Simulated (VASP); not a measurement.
A 63-atom supercell of MgO (rock salt) holds N on the O site with a neighbouring Mg vacancy in charge state -1. It is relaxed twice: without spin polarisation (moment 0, both spins sharing the same orbitals, the frontier levels partly filled by the smearing), and spin-polarised with the total moment held at 2 μB. A spin-polarised state with total moment 0 (an open-shell singlet) was not tried, and could lie below the unpolarised one. The numbers are results of PBE GGA, VASP's PBE PAW potentials (set 64) (plane waves; VASP), not measurements. Numerical set-up: PREC = Normal, LREAL = Auto, ISYM = 0, NELECT = 254.0, EDIFF = 1E-5, 400 eV cut-off, 1×1×1 Γ-centred mesh, Gaussian smearing of 0.050 eV, potentials Mg O N.

The cell is charged, with a uniform compensating background. The supercell is sampled at Γ alone, which is coarse: total energies, pressure and levels can be off, energies of defects by several tenths of an eV.

Q: Which of these two states lies lower, and by how much?

A: The state with 2 μB lies lower than the unpolarised one, by 0.53 eV.

The cell is a supercell with a defect, built from MgO (rock salt).
